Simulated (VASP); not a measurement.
Data:

```
CsSnBr3
1.0
    5.88164     0.00000     0.00000
    0.00000     5.88164     0.00000
    0.00000     0.00000     5.88164
Cs Sn Br
1 1 3
Direct
  0.00000   0.00000   0.00000
  0.50000   0.50000   0.50000
  0.50000   0.00000   0.50000
  0.00000   0.50000   0.50000
  0.50000   0.50000   0.00000
```

These are LDA (Ceperley-Alder, Perdew-Zunger), VASP's LDA PAW potentials (set 64) (plane waves; VASP) values and carry that method's errors. Settings: 300 eV cut-off, 6×6×6 Γ-centred mesh shifted by (0.5, 0.5, 0.5), Gaussian smearing of 0.050 eV, potentials Cs_sv Sn_d Br.

At this cut-off the stress carries a Pulay error, which pulls relaxed volumes low.

Q: Give the stress tensor in GPa (positive for a compressed cell).

A: 
```
-2.38   0.00   0.00
 0.00  -2.38   0.00
 0.00   0.00  -2.38
```
The pressure is its mean diagonal, -2.38 GPa.

The structure comes from a computed database's CsSnBr3 entry; how it stands against other phases isn't given here. The cell was not relaxed at this level.
